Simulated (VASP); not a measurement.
Method: LDA (Ceperley-Alder, Perdew-Zunger), VASP's LDA PAW potentials (set 64) (plane waves; VASP).

The input files of a VASP run:

### INCAR
```
SYSTEM = Cs
PREC = Accurate
ENCUT = 500
EDIFF = 1E-6
NELM = 100
ALGO = Normal
LREAL = .FALSE.
LASPH = .TRUE.
ISMEAR = 1
SIGMA = 0.1
LMAXMIX = 4
LWAVE = .FALSE.
LCHARG = .FALSE.
IBRION = 2
ISIF = 3
NSW = 40
EDIFFG = -0.02
PSTRESS = 200
```

**POSCAR**
```
Cs
1.0
 -1.9966142987   1.9966142987   1.9966142987
  1.9966142987  -1.9966142987   1.9966142987
  1.9966142987   1.9966142987  -1.9966142987
Cs
1
Cartesian
  0.0000000000   0.0000000000   0.0000000000
```

### KPOINTS
```
Automatic
0
G
  13 13 13
```

POTCAR, in this order: Cs_sv (LDA.64 set). Program: vasp_std.

What VASP printed:

**OUTCAR**
```
 ion  position               nearest neighbor table
   1  0.000  0.000  0.000-
  LATTYP: Found a body centered cubic cell.
 ALAT       =     3.9932285974
 Subroutine PRICEL returns:
 Original cell was already a primitive cell.
 Subroutine GETGRP returns: Found 48 space group operations
The static configuration has the point symmetry O_h .
The dynamic configuration has the point symmetry O_h .
 Subroutine INISYM returns: Found 48 space group operations
 Subroutine IBZKPT returns following result:
 Found     84 irreducible k-points:

 Following reciprocal coordinates:
            Coordinates               Weight
  0.000000  0.000000  0.000000      1.000000
  0.076923  0.000000  0.000000     12.000000
  0.153846  0.000000  0.000000     12.000000
  0.230769  0.000000  0.000000     12.000000
  0.307692  0.000000  0.000000     12.000000
  0.384615  0.000000  0.000000     12.000000
  0.461538  0.000000  0.000000     12.000000
  0.076923  0.076923  0.000000     24.000000
  0.153846  0.076923 -0.000000     48.000000
  0.230769  0.076923  0.000000     48.000000
  0.307692  0.076923  0.000000     48.000000
  0.384615  0.076923  0.000000     48.000000
  0.461538  0.076923  0.000000     24.000000
  0.153846  0.153846  0.000000     24.000000
  0.230769  0.153846  0.000000     48.000000
  0.307692  0.153846 -0.000000     48.000000
  0.384615  0.153846 -0.000000     48.000000
  0.230769  0.230769  0.000000     24.000000
  0.307692  0.230769  0.000000     48.000000
  0.384615  0.230769  0.000000     24.000000
  0.307692  0.307692  0.000000     24.000000
  0.076923  0.076923  0.076923      8.000000
  0.153846  0.076923  0.076923     24.000000
  0.230769  0.076923  0.076923     24.000000
  0.307692  0.076923  0.076923     24.000000
...
```

### OSZICAR
```
       N       E                     dE             d eps       ncg     rms          rms(c)
DAV:   1     0.409012167440E+02    0.40901E+02   -0.43366E+03  1344   0.932E+02
DAV:   2     0.971754582064E+00   -0.39929E+02   -0.39519E+02  1864   0.136E+02
DAV:   3    -0.116408468573E+00   -0.10882E+01   -0.10831E+01  1552   0.270E+01
DAV:   4    -0.119489291114E+00   -0.30808E-02   -0.30809E-02  2232   0.155E+00
DAV:   5    -0.119490777659E+00   -0.14865E-05   -0.14864E-05  1544   0.204E-02    0.118E+00
DAV:   6    -0.494816603007E-01    0.70009E-01   -0.93206E-02  1424   0.183E+00    0.547E-01
DAV:   7    -0.284741085229E-01    0.21008E-01   -0.68010E-02  1544   0.158E+00    0.129E-01
DAV:   8    -0.279297011195E-01    0.54441E-03   -0.34066E-04  1904   0.188E-01    0.175E-02
DAV:   9    -0.279306569763E-01   -0.95586E-06   -0.19638E-06  1808   0.130E-02
   1 F= 0.39463811E+01 E0= 0.39463835E+01  d E =0.394638E+01
       N       E                     dE             d eps       ncg     rms          rms(c)
DAV:   1    -0.349333868053E+01   -0.34654E+01   -0.11064E+02  1344   0.786E+01    0.944E+00
DAV:   2    -0.626279487483E-02    0.34871E+01   -0.42958E+00  1432   0.136E+01    0.443E+00
DAV:   3     0.100781134103E+01    0.10141E+01   -0.34519E+00  1488   0.121E+01    0.115E+00
DAV:   4     0.101888346902E+01    0.11072E-01   -0.19302E-02  1528   0.133E+00    0.467E-01
DAV:   5     0.101932299656E+01    0.43953E-03   -0.24165E-03  1480   0.416E-01    0.838E-02
DAV:   6     0.101944806175E+01    0.12507E-03   -0.89003E-05  1640   0.102E-01    0.212E-02
DAV:   7     0.101944702758E+01   -0.10342E-05   -0.24234E-06  1616   0.162E-02    0.397E-03
DAV:   8     0.101944704156E+01    0.13984E-07   -0.76058E-08   816   0.300E-03
   2 F= 0.39619340E+01 E0= 0.39622441E+01  d E =0.155529E-01
       N       E                     dE             d eps       ncg     rms          rms(c)
DAV:   1    -0.635455747540E+00   -0.16549E+01   -0.22505E+01  1344   0.303E+01    0.424E+00
DAV:   2     0.140738302171E+00    0.77619E+00   -0.10822E+00  1432   0.739E+00    0.195E+00
DAV:   3     0.363921307051E+00    0.22318E+00   -0.81165E-01  1472   0.580E+00    0.325E-01
DAV:   4     0.365871303546E+00    0.19500E-02   -0.20262E-03  1624   0.454E-01    0.234E-01
DAV:   5     0.367100963914E+00    0.12297E-02   -0.97920E-04  1432   0.277E-01    0.460E-02
DAV:   6     0.367101587386E+00    0.62347E-06   -0.18849E-05  1792   0.396E-02    0.139E-02
DAV:   7     0.367101387330E+00   -0.20006E-06   -0.36620E-07   880   0.828E-03
   3 F= 0.37763902E+01 E0= 0.37768771E+01  d E =-.169991E+00
       N       E                     dE             d eps       ncg     rms          rms(c)
DAV:   1     0.377261041090E+00    0.10159E-01   -0.10987E-02  1344   0.699E-01    0.940E-02
DAV:   2     0.377638510509E+00    0.37747E-03   -0.51830E-04  1416   0.155E-01    0.432E-02
DAV:   3     0.377743752083E+00    0.10524E-03   -0.38197E-04  1464   0.125E-01    0.833E-03
DAV:   4     0.377744728195E+00    0.97611E-06   -0.10325E-06  1328   0.102E-02
   4 F= 0.37763168E+01 E0= 0.37768248E+01  d E =-.170064E+00
```

OUTCAR:
```
------------------------ aborting loop because EDIFF is reached ----------------------------------------
  FORCE on cell =-STRESS in cart. coord.  units (eV):
  Direction    XX          YY          ZZ          XY          YZ          ZX
  --------------------------------------------------------------------------------------
  Total        3.4001217      3.4001217      3.4001217      0.0000000      0.0000000      0.0000000
  in kB      200.0911935    200.0911935    200.0911935      0.0000000      0.0000000      0.0000000
  external PRESSURE =       0.0911935 kB  Pullay stress =     200.0000000 kB
  volume of cell :       27.23
      direct lattice vectors                 reciprocal lattice vectors
    -1.895130078  1.895130078  1.895130078     0.000000000  0.263834132  0.263834132
     1.895130078 -1.895130078  1.895130078     0.263834132  0.000000000  0.263834132
     1.895130078  1.895130078 -1.895130078     0.263834132  0.263834132  0.000000000
 POSITION                                       TOTAL-FORCE (eV/Angst)
 -----------------------------------------------------------------------------------
      1.89513     -1.89513      1.89513        -0.000000      0.000000     -0.000000
 -----------------------------------------------------------------------------------
    total drift:                                0.000000     -0.000000      0.000000
  FREE ENERGIE OF THE ION-ELECTRON SYSTEM (eV)
  ---------------------------------------------------
  free  energy   TOTEN  =         0.3777447282 eV

  energy  without entropy=        0.3792688025  energy(sigma->0) =        0.37825275
  enthalpy is  TOTEN    =         3.7763167505 eV   P V=        3.3985720223

 reached required accuracy - stopping structural energy minimisation
```
(Selected blocks of OUTCAR.)

File CONTCAR:
```
Cs
   1.00000000000000
    -1.8951300779464642    1.8951300779464642    1.8951300779464642
     1.8951300779464642   -1.8951300779464642    1.8951300779464642
     1.8951300779464642    1.8951300779464642   -1.8951300779464642
  Cs
     1
Direct
     0.0000000000000000    1.0000000000000000    0.0000000000000000
```

Energy and stress use the plane-wave basis of the starting cell.

The crystal is elemental Cs in the bcc structure, which is hypothetical at this pressure: real caesium leaves bcc for other phases at much lower pressure. This run relaxes it under an external pressure of 20 GPa. Symmetry was kept, so distortions that lower it aren't found.
